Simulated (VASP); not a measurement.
Data:

```
CELL_PARAMETERS angstrom
      3.60838     0.00000     0.00000
     -1.80419     3.12495     0.00000
      0.00000     0.00000     5.93228
ATOMIC_POSITIONS crystal
  Cr 0.00000 0.00000 0.00000
  Cr 0.00000 0.00000 0.50000
  As 0.33333 0.66667 0.25000
  As 0.66667 0.33333 0.75000
```

Method: PBEsol GGA, VASP's PBE PAW potentials (set 64) (plane waves; VASP 6.6.1). Run with 300 eV cut-off, 7×7×4 Γ-centred mesh, Gaussian smearing of 0.050 eV, potentials Cr_pv As.

At this cut-off the stress carries a Pulay error, which pulls relaxed volumes low. The run is spin-polarised, with a ferromagnetic start (Cr moments parallel). Other spin orders were not tried in this run.

**Question.** Estimate the cell moment, energy per atom (σ→0), pressure, band gap (on the k-mesh) with the smallest direct gap where there is one.

**Answer.** 
| Property | Result |
|---|---|
| band gap (on the k-mesh) | none (metal, semimetal or under 0.01 eV) |
| cell moment | 5.41 μB |
| energy per atom (σ→0) | -7.774 eV/atom |
| pressure | -7.09 GPa |

**Question.** Give the moment on each site (PAW-sphere projection).

**Answer.** 
| site | moment (μB) |
|---|---|
| Cr1 | 2.73 |
| Cr2 | 2.73 |
| As3 | -0.15 |
| As4 | -0.15 |

The absolute energy has meaning only against runs of the same code, potentials and settings.

The structure comes from a computed database's CrAs entry (P6_3/mmc); how it stands against other phases isn't given here. The cell was not relaxed at this level.
